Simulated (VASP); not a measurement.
A 63-atom supercell of BN (zinc blende) holds B vacancy in charge state -1. It is relaxed twice: without spin polarisation (0 μB, with defect levels partly filled by the smearing, so not a true open-shell singlet), and spin-polarised with the total moment held at 2 μB (here too the smearing leaves minority-spin defect levels partly filled, so a Jahn–Teller distortion may be missed). Computed with PBE GGA, VASP's PBE PAW potentials (set 64) (plane waves; VASP). Run with PREC = Normal, LREAL = Auto, ISYM = 0, NELECT = 254.0, EDIFF = 1E-5, 400 eV cut-off, 1×1×1 Γ-centred mesh, Gaussian smearing of 0.050 eV, potentials B N.

The cell is charged, with a uniform compensating background. The supercell is sampled at Γ alone, which is coarse: total energies, pressure and levels can be off, energies of defects by several tenths of an eV.

Task: Which spin state lies lower, and by how much?

Result: The state with 2 μB lies lower, by 0.33 eV.

The cell is a supercell with a defect, built from BN (zinc blende).
